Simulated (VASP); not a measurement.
OSZICAR of a VASP run on Ru (space group Fm-3m):

**OSZICAR**
```
       N       E                     dE             d eps       ncg     rms          rms(c)
DAV:   1     0.826818662134E+02    0.82682E+02   -0.75297E+03  2696   0.111E+03
DAV:   2    -0.102137227277E+02   -0.92896E+02   -0.89522E+02  2748   0.314E+02
DAV:   3    -0.113015646984E+02   -0.10878E+01   -0.10747E+01  3132   0.373E+01
DAV:   4    -0.113051701002E+02   -0.36054E-02   -0.36021E-02  2928   0.237E+00
DAV:   5    -0.113051942474E+02   -0.24147E-04   -0.24139E-04  3096   0.172E-01    0.129E+01
DAV:   6    -0.106144475890E+02    0.69075E+00   -0.16006E+00  2862   0.163E+01    0.323E+00
DAV:   7    -0.105686224999E+02    0.45825E-01   -0.12392E-01  3015   0.376E+00    0.841E-01
DAV:   8    -0.105631449437E+02    0.54776E-02   -0.52988E-03  2838   0.112E+00    0.325E-01
DAV:   9    -0.105627259386E+02    0.41901E-03   -0.26431E-04  3012   0.224E-01    0.220E-02
DAV:  10    -0.105627375718E+02   -0.11633E-04   -0.49984E-06  2919   0.267E-02    0.454E-03
DAV:  11    -0.105627377878E+02   -0.21595E-06   -0.10713E-07  1599   0.341E-03
   1 F= -.10562738E+02 E0= -.10562561E+02  d E =-.105627E+02
       N       E                     dE             d eps       ncg     rms          rms(c)
DAV:   1    -0.150763673615E+02   -0.45136E+01   -0.96371E+01  2715   0.143E+02    0.306E+01
DAV:   2    -0.106119280668E+02    0.44644E+01   -0.94697E+00  2688   0.437E+01    0.407E+00
DAV:   3    -0.103164973600E+02    0.29543E+00   -0.10470E+00  2919   0.135E+01    0.482E+00
DAV:   4    -0.103449760801E+02   -0.28479E-01   -0.23440E-02  2886   0.168E+00    0.164E+00
DAV:   5    -0.103520865356E+02   -0.71105E-02   -0.67137E-03  2952   0.851E-01    0.189E-01
DAV:   6    -0.103519333434E+02    0.15319E-03   -0.12197E-04  2793   0.126E-01    0.887E-03
DAV:   7    -0.103519334796E+02   -0.13625E-06   -0.65767E-07  2018   0.107E-02
   2 F= -.10351933E+02 E0= -.10351891E+02  d E =0.210804E+00
       N       E                     dE             d eps       ncg     rms          rms(c)
DAV:   1    -0.136155638664E+02   -0.32636E+01   -0.64156E+01  2694   0.125E+02    0.121E+01
DAV:   2    -0.106034681510E+02    0.30121E+01   -0.78667E+00  2706   0.366E+01    0.485E+00
DAV:   3    -0.105555407923E+02    0.47927E-01   -0.32226E-01  2916   0.715E+00    0.180E+00
DAV:   4    -0.105755644996E+02   -0.20024E-01   -0.92006E-03  2886   0.109E+00    0.776E-01
DAV:   5    -0.105814031911E+02   -0.58387E-02   -0.38132E-03  3006   0.616E-01    0.112E-01
DAV:   6    -0.105813000819E+02    0.10311E-03   -0.63853E-05  2766   0.116E-01    0.153E-02
DAV:   7    -0.105812999228E+02    0.15909E-06   -0.49177E-07  2029   0.951E-03
   3 F= -.10581300E+02 E0= -.10581130E+02  d E =-.185621E-01
       N       E                     dE             d eps       ncg     rms          rms(c)
DAV:   1    -0.105819150869E+02   -0.61501E-03   -0.11313E-02  2694   0.160E+00    0.212E-01
DAV:   2    -0.105813516425E+02    0.56344E-03   -0.14275E-03  2721   0.502E-01    0.317E-02
DAV:   3    -0.105813400630E+02    0.11580E-04   -0.64719E-05  2943   0.101E-01    0.204E-02
DAV:   4    -0.105813445761E+02   -0.45131E-05   -0.44144E-06  2895   0.229E-02    0.252E-03
DAV:   5    -0.105813445784E+02   -0.22944E-08   -0.10422E-07  1371   0.462E-03
   4 F= -.10581345E+02 E0= -.10581175E+02  d E =-.186068E-01
```

Question: Which electronic solver shows in the log?

Answer: It is blocked Davidson (ALGO = Normal, or the opening steps of other solvers). The INCAR had ALGO = Normal.

Question: Can the final energy be trusted as converged?

Answer: The calculation finished and met its thresholds. It stopped with EDIFF = 1E-6, NELM = 100, NSW = 60 and EDIFFG = -0.01 after 4 ionic steps (LDA (Ceperley-Alder, Perdew-Zunger), plane waves, VASP's LDA PAW potentials (set 64)). Energy and stress use the plane-wave basis of the starting cell.

The structure comes from a computed database's Ru entry (Fm-3m); how it stands against other phases isn't given here. This run relaxes it. Symmetry was kept, so distortions that lower it aren't found.
